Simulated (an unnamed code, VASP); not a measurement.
# CSeS in two plane-wave programs, part 2 of 2

Wanted: the spread between two codes on one cell, functional and k mesh. The cell is generated by rule, not measured, and may not be a known phase. The two relaxations start from unlike cells of this crystal (the structure described is the unnamed code's start), so only their ends are compared.

VASP 6.6.1 and the unnamed code.

So far: The structure; VASP: relaxation of cell and atoms, PBEsol.

The structure was built from a prototype and need not be the compound's stable phase.

### 3. The unnamed code: relaxation of cell and atoms, PBEsol

Level of this step: the unnamed code beside VASP: Kohn-Sham DFT, plane waves, PBEsol (unnamed code).

The unnamed code runs on its default PAW (the set named soft_2) files.

Its own start cell and the same functional, mesh and smearing now go to the unnamed code, which takes its cutoff from its data sets.

input.yaml reads:

```yaml
crystal:
  lattice:
    - [3.3888119432, 1.9565298335, 2.3366333512]
    - [-3.3888119432, 1.9565298335, 2.3366333512]
    - [0.0, -3.9130646293, 2.3366291961]
  atoms:
    - { symbol: C, position: [0.7699716612, 0.7699716612, 0.7699716612] }
    - { symbol: S, position: [0.5482866162, 0.5482866162, 0.5482866162] }
    - { symbol: Se, position: [1.0119417226, 1.0119417226, 1.0119417226] }
kpoints:
  mp_grid: { grid: [6, 6, 6] }
hamiltonian:
  xc: pbesol
scf:
  occupations: { method: gaussian, width: 0.02 }
output:
  forces: true
  stress: true
  eigenvalues: true
relax:
  adjacent_minimum: "off"
  f_tol: 0.005
  max_steps: 80
  cell: { stress_tol: 0.05 }
```

Run with:

```bash
dft run input.yaml --threads 4 --pin off --max-ram 7168MiB --backend cpu --events-out ev --progress --plain --runs-dir out
```

Numbers of over 12 decimals in the logs are rounded to 6 here.

What it wrote:

```text
Engine: dft, aarch64-unknown-linux-gnu
Pseudopotentials: kind: paw
Pseudopotential: C, paw, valence charge 4, recommended cutoff 420 eV (normal), C.paw
Pseudopotential: S, paw, valence charge 6, recommended cutoff 420 eV (normal), S.paw
Pseudopotential: Se, paw, valence charge 16, recommended cutoff 420 eV (normal), Se.paw
Functional definition: PBEsol
  exchange = pbesol_x
  correlation = pbesol_c
Crystal: 3 atoms, lattice volume = 92.956 Å³
Basis set: ecut = 420 eV, 1831 PW (Γ), exchange–correlation on 64×64×64 points (8 copies of the dense FFT grid, shifted against one another)
Bands: 17, of which v1, the nominal top of the filled ones, is band 13 counted from 1 (12 counted from 0)
Symmetry: 6 space group operations
Space group: R3m (ITA 160), of the structure as read, at distance tolerance 4.5e-5 Å
k-points: 32 of 216 (time reversal used)
Non-local potential: C, projectors of the file, l = 0: 2, l = 1: 2, l = 2: 1
Non-local potential: S, projectors of the file, l = 0: 2, l = 1: 2, l = 2: 2
Non-local potential: Se, projectors of the file, l = 0: 2, l = 1: 2, l = 2: 3, l = 3: 1
PAW form: soft (Blöchl's): semilocal exchange-correlation on the pseudo side does not see the compensation charge
PAW frozen core: C, regenerated for the run's functional, and the local potential with it (the file was generated under x = pbe(κ = 0.804, μ = 0.219515), c = pbe(β = 0.066725))
PAW frozen core: S, regenerated for the run's functional, and the local potential with it (the file was generated under x = pbe(κ = 0.804, μ = 0.219515), c = pbe(β = 0.066725))
PAW frozen core: Se, regenerated for the run's functional, and the local potential with it (the file was generated under x = pbe(κ = 0.804, μ = 0.219515), c = pbe(β = 0.066725))
PAW one-centre angular grid: C, 110 points (default); XC on 64 Gauss nodes
PAW one-centre angular grid: S, 110 points (default); XC on 64 Gauss nodes
PAW one-centre angular grid: Se, 590 points (default); XC on 64 Gauss nodes
Initial density: superposition of atomic densities (neutral atoms: chi_scale 0, normalization atom), corrected by the library's trained network
Initial wavefunctions: pseudopotential atomic-orbital guess
Functional: x = pbesol(κ = 0.804, μ = 0.123457), c = pbesol(β = 0.046)
SCF iter   1: F=—  HF=-6553.981728 eV  |F-HF|=—  |Δ(HF+E_count)|=         —  Δρ=3.90e-3  dr2=2.32e-2  ethr=1.77e-3  ⟨swp⟩=6.2  Hψ=3135  notcnv=0
preconditioner: auto → Resta (q_TF=auto, 2.206 Å⁻¹)  ε∞=3.1  [insulator: Δε(μ)=2.682 eV  Ē_g=10.536 eV  σ=0.020 eV  W_gap=1.00  n_scr=18 (ndim 8)  ℏωp=15.4 eV  f_vac=0.167  D(μ)=0.00/eV (n_scr^D=0)  ε∞_Penn≈3.1]
SCF iter   2: F=—  HF=-6553.977080 eV  |F-HF|=—  |Δ(HF+E_count)|=   4.65e-3  Δρ=1.76e-3  dr2=3.98e-3  ethr=8.94e-5  ⟨swp⟩=2.9  Hψ=1123  notcnv=0
SCF iter   3: F=—  HF=-6553.976978 eV  |F-HF|=—  |Δ(HF+E_count)|=   1.03e-4  Δρ=7.61e-4  dr2=6.01e-4  ethr=1.53e-5  ⟨swp⟩=2.0  Hψ=884  notcnv=0
SCF iter   4: F=—  HF=-6553.977457 eV  |F-HF|=—  |Δ(HF+E_count)|=   4.80e-4  Δρ=1.66e-4  dr2=5.75e-5  ethr=2.31e-6  ⟨swp⟩=2.0  Hψ=840  notcnv=0
SCF iter   5: F=—  HF=-6553.977461 eV  |F-HF|=—  |Δ(HF+E_count)|=   3.67e-6  Δρ=7.22e-5  dr2=5.95e-6  ethr=2.21e-7  ⟨swp⟩=2.1  Hψ=780  notcnv=0
SCF iter   6: F=—  HF=-6553.977471 eV  |F-HF|=—  |Δ(HF+E_count)|=   1.02e-5  Δρ=3.72e-5  dr2=2.72e-6  ethr=2.29e-8  ⟨swp⟩=2.5  Hψ=921  notcnv=0
SCF iter   7: F=—  HF=-6553.977471 eV  |F-HF|=—  |Δ(HF+E_count)|=   2.67e-7  Δρ=1.13e-5  dr2=1.71e-7  ethr=1.05e-8  ⟨swp⟩=2.3  Hψ=809  notcnv=0
SCF iter   8: F=-6553.977471 eV  HF=-6553.977471 eV  |F-HF|=2.80e-8  |Δ(HF+E_count)|=   1.04e-7  Δρ=5.63e-6  dr2=4.87e-8  ethr=3.85e-10  ⟨swp⟩=6.1  Hψ=2473  notcnv=0
SCF 1 converged in 8 iterations: F = -6553.977471 eV  dr2 = 4.87e-8
  greatest PAW one-centre occupation: 1.000 electrons in one spin orbital (limit 2), on the Se atom at site 2 (counted from 0), in its partial waves of l = 2
relax step   1: F+E_penalty+E_count = -6553.97747102 eV  Δ(F+E_penalty+E_count) = +0.000e0 eV  max|allowed force component| = 4.856e-2 eV/Å  Δτ_max = 0.0000 Å  P = -0.012 GPa  Ω = 92.956 Å³  (8 SCF iters, dr2 threshold 1.00e-7 eV, accepted)
[...]
relax step   3: F+E_penalty+E_count = -6553.98026206 eV  Δ(F+E_penalty+E_count) = -2.035e-3 eV  max|allowed force component| = 2.641e-2 eV/Å  Δτ_max = 0.0172 Å  P = -0.048 GPa  Ω = 89.130 Å³  energy of the carried Pulay correction = +1.518e-3 eV  (7 SCF iters, dr2 threshold 1.96e-8 eV, accepted)
[...]
relax step   4: F+E_penalty+E_count = -6553.98027895 eV  Δ(F+E_penalty+E_count) = -1.689e-5 eV  max|allowed force component| = 1.087e-2 eV/Å  Δτ_max = 0.0001 Å  P = -0.021 GPa  Ω = 89.117 Å³  energy of the carried Pulay correction = +1.523e-3 eV  (4 SCF iters, dr2 threshold 5.57e-8 eV, accepted)
[...]
relax step   5: F+E_penalty+E_count = -6553.98028924 eV  Δ(F+E_penalty+E_count) = -1.028e-5 eV  max|allowed force component| = 1.437e-2 eV/Å  Δτ_max = 0.0009 Å  P = -0.004 GPa  Ω = 89.097 Å³  energy of the carried Pulay correction = +1.531e-3 eV  (4 SCF iters, dr2 threshold 1.14e-8 eV, accepted)
[...]
relax step   6: F+E_penalty+E_count = -6553.98029283 eV  Δ(F+E_penalty+E_count) = -3.595e-6 eV  max|allowed force component| = 9.498e-4 eV/Å  Δτ_max = 0.0002 Å  P = +0.000 GPa  Ω = 89.092 Å³  energy of the carried Pulay correction = +1.533e-3 eV  (4 SCF iters, dr2 threshold 1.29e-8 eV, accepted)
[...]
relax step   7: F+E_penalty+E_count = -6553.97900741 eV  Δ(F+E_penalty+E_count) = +1.285e-3 eV  max|allowed force component| = 8.448e-4 eV/Å  Δτ_max = 0.0000 Å  P = -0.019 GPa  Ω = 89.092 Å³  stress off target by 2.25e-2 GPa  SCF on the basis re-selected at this cell (its energy is not comparable with the rows above)  (6 SCF iters)
basis re-selected at this cell: Δ(F+E_penalty+E_count) = +1.285e-3 eV, ΔP = -0.020 GPa vs the last step (what re-selecting the basis moved, of the pressure what is left beyond the Pulay correction that the steps carried, after the strain that the cell walked since its last selection, with what the two solves' SCF thresholds leave and, on support functions, any second-order correction that the steps lacked; it is no m [...]
SCF converged after 6 iterations
Free energy (F): -6553.979007 eV
Harris-Foulkes:  -6553.979007 eV  (|F-HF|=9.09e-13)
Internal energy: -6553.979007 eV  (E = F + TS)
E sigma→0 (E₀):  -6553.979007 eV
Fermi energy:    2.529141 eV
--- Per-component energies (eV) ---
  E_band       = -531.248002
  E_kinetic    = 307.366290
  E_local      = -3549.703610  (includes V_loc(G=0)·N_el)
  E_nonlocal   = -535.066895
  E_hartree    = 1639.251935
  E_xc         = -242.587199
  E_vxc        = -238.490077  (∫ρ·V_xc dr)
  E_paw        = -2547.255827  (= ΣΔE_a)
  E_vpaw       = 206.143084  (= ΣTr[D̂ρ^β])
  E_aug_tail   = -0.000597  (compensation charges beyond the density's cutoff)
  E_ewald      = -1627.074604
  E_core_change = 1.091500  (= ΣΔE_core)
  E_smearing   = -0.000000  (= −TS)
  E_closure    = 0.000000  (closes the sum)
  Σ components = -6553.979007   (vs F -6553.979007, Δ=0.00e0)
--- Forces (eV/Å), atoms counted from 1 ---
  atom   1  C     -0.00000000    -0.00000000     0.00046631
  atom   2  S     -0.00000000     0.00000000    -0.00084452
  atom   3  Se     0.00000000    -0.00000000     0.00037909
  max |Σ_I F_I| component: 8.77e-7 eV/Å
--- Stress (GPa, compression-positive) ---
       -0.017939       0.000000       0.000000
        0.000000      -0.017939       0.000000
       -0.000000       0.000000      -0.022515
  P = ⅓ Tr σ = -0.0195 GPa (-0.195 kbar)
--- Band table (eV; the first three rows and the last of 32) ---
  k-point 0: bands = [... 9 lower, -1.6084, -1.6084, 0.2889, 0.2889, 4.1257, 4.1257, 5.7531, 7.0577]
  k-point 1: bands = [... 9 lower, -1.8105, -1.6257, 0.3514, 0.3906, 4.0608, 4.1958, 6.2323, 7.2958]
  k-point 2: bands = [... 9 lower, -2.0930, -1.6564, 0.3420, 0.6067, 3.9032, 4.5240, 7.2520, 7.8415]
  k-point 31: bands = [... 9 lower, -2.4671, -2.4671, 0.2173, 0.2173, 4.9945, 4.9945, 7.0912, 8.7042]
--- Relaxed structure (6 steps of the walk, 6 accepted, 1 SCFs on fresh bases) ---
  F+E_penalty+E_count = -6553.97900741 eV   max|allowed force component| = 8.448e-4 eV/Å   (the final SCF, on the basis selected at the relaxed cell)
  cell:  # Å, volume = 89.0917 Å³
    - [3.339206, 1.927890, 2.306538]
    - [-3.339206, 1.927890, 2.306538]
    - [4.537380363046365e-18, -3.855784, 2.306533]
  atoms:
    - { symbol: C, position: [0.769861, 0.769861, 0.769861] }
    - { symbol: S, position: [0.545196, 0.545196, 0.545196] }
    - { symbol: Se, position: [1.015143, 1.015143, 1.015143] }
```

Run time: 11 s. Hardware: 4 threads of Arm Neoverse V1, shared host.

Reading the cycles: dr2 is the Hartree energy of the density residual (eV), the measure of convergence; HF is the Harris–Foulkes estimate of the energy, which meets the free energy F at convergence.

### 4. Side by side

Known differences besides the potentials themselves: the data sets hold 26 valence electrons in the unnamed code (on its default PAW (the set named soft_2) files) and 16 in VASP; the cutoff is 420 eV in the unnamed code and 600 eV in VASP; the unnamed code makes its cores anew for this functional, VASP keeps those of its PBE data sets; the unnamed code adds a Pulay correction to the stress that steers its cell, VASP none. Total energies have different zeros and are not compared.

Both answers:

| quantity | unnamed code | VASP | difference |
| --- | --- | --- | --- |
| volume (Å³) | 89.09 | 86.77 | +2.67 % |
| edge a after relaxation, in the typed setting (Å) | 4.493 | 4.454 | +0.88 % |

### 5. Results

* difference in volume (relaxation of cell and atoms, PBEsol): 2.7 %

In words: The difference in volume is 2.7 % (relaxation of cell and atoms, PBEsol), beyond the 1.2 % picked in this series as the mark of a large difference, as far as the stopping tolerances let one tell. The data sets hold unlike numbers of valence electrons (26 in the unnamed code and 16 in VASP), so part of the differences may come from the potentials. What causes the difference of the relaxation of cell and atoms, PBEsol pair stays open here. 1 further pair of this series is not shown here. How closely two codes agree says nothing of how well the functional describes the real material.

[Lines on the potential files, build, host, timing and source positions are cut from VASP's logs without a mark.]

[Logs are printed without paths, hosts, clocks, repeated set-up lines and the standing remarks that a program may print on its own settings, such as how far it seeks lower states.]

[Hosts, paths, dates, database ids (printed as entryN), source tags and the programs' standing remarks are cut or masked in the printed files.]

[VASP runs that did not converge can be left out without a line of their own.]
